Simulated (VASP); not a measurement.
C3OH4, 8 atoms in the cell. The cell holds a molecule in a box, 8 atoms: a = 14.309 Å, b = 14.809 Å, c = 15.309 Å, α = 90.00°, β = 90.00°, γ = 90.00°. 

```yaml
Program: VASP 6.6.1
Task: relaxation of the atoms
Functional: PBE
Dispersion: D3(BJ)
Potentials_or_basis: VASP PAW PBE potentials, release 64 (C, O, H)
Cutoff: 400 eV
k_mesh: 1 × 1 × 1
Occupations: gaussian, width 0.01 eV
Spin: no spin polarisation
Atoms_held_fixed_from_0: "[0]"
Further_INCAR_settings: ALGO = Normal; EDIFF = 1e-06; ISYM = 0; IBRION = 2; EDIFFG = -0.03; NSW = 120
```

Potentials or basis: VASP PAW PBE potentials, release 64 (C, O, H).

The run is started by

```sh
$ cat potpaw_PBE.64/C/POTCAR potpaw_PBE.64/O/POTCAR potpaw_PBE.64/H/POTCAR > POTCAR
$ mpirun -np 4 vasp_gam > vasp.out
```

Hardware: 4 MPI ranks on Intel(R) Xeon(R) Platinum 8488C (Sapphire Rapids), on a shared host.

Problem. How long does it take, and how much memory?

Solution. Wall time 5.6 min on 4 MPI ranks on Intel(R) Xeon(R) Platinum 8488C (Sapphire Rapids), with other jobs on the host, peak memory 0.6 GiB a rank. Counts: scf iterations 165, k points 1, ion steps 19.
